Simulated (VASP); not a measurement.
Write the native input for VASP 6.6.1 that does the following.

```yaml
Task: relaxation of cell and atoms
Functional: PBE
Potentials_or_basis: VASP PAW PBE potentials, release 64 (In_d, Ga_d, O)
Cutoff: 520 eV
k_mesh: 4 × 4 × 4
Occupations: gaussian, width 0.15 eV
Spin: no spin polarisation
Further_INCAR_settings: PREC = Normal; ALGO = Fast; EDIFF = 0.0001; IBRION = 2; EDIFFG = -0.08; NSW = 24; ISIF = 3
```

The structure of InGaO lies in POSCAR:

```
InGaO
1.0
    3.6062881700      0.0000000000      0.0000000000
    0.0000000000      3.6062881700      0.0000000000
    0.0000000000      0.0000000000      3.7660216500
In Ga O
1 1 1
Direct
    0.5000000000      0.5000000000      0.0000000000
    0.0000000000      0.0000000000      0.0000000000
    0.5000000000      0.5000000000      0.5000000000
```

The cell was built by a generator and needn't be a form met in nature.

The input as run:

INCAR

```
PREC = Normal ; ENCUT = 520
EDIFF = 1E-4 ; ISMEAR = 0
SIGMA = 0.15 ; LREAL = F
LASPH = T ; NELM = 60
ALGO = Fast ; ISIF = 3
LWAVE = F ; LCHARG = F
GGA = PE ; IBRION = 2
NSW = 24 ; EDIFFG = -0.08
```

KPOINTS

```
regular mesh
0
Gamma
  4 4 4
```

Potentials or basis: VASP PAW PBE potentials, release 64 (In_d, Ga_d, O).

Command:

```bash
$ cat potpaw_PBE.64/In_d/POTCAR potpaw_PBE.64/Ga_d/POTCAR potpaw_PBE.64/O/POTCAR > POTCAR
$ mpirun -np 1 vasp_std > vasp.out
```

It gave:

```json
{
 "Relaxed volume": "22.62 Å³/atom",
 "Relaxed cell": "a = 4.037 Å, b = 4.037 Å, c = 4.164 Å, α = 90.00°, β = 90.00°, γ = 90.00°",
 "Space group after relaxing (to 0.05 Å)": "P4/mmm (No. 123)",
 "Energy gained by relaxing": "540.0 meV/atom",
 "Ionic steps": "6",
 "Pressure after relaxing": "0.1 GPa",
 "Band gap on the k mesh": "none (metal or under the smearing width)"
}
```

Caveat: the k mesh is coarse (spacing up to 0.44 Å⁻¹), so the values aren't converged; the volume moved by over 15 % at a fixed basis, so the end points are rough.

Run time: 45 s on 1 thread of Intel(R) Xeon(R) Platinum 8259CL CPU @ 2.50GHz (Skylake/Cascade Lake), with other jobs on the host, peak memory 0.14 GiB.
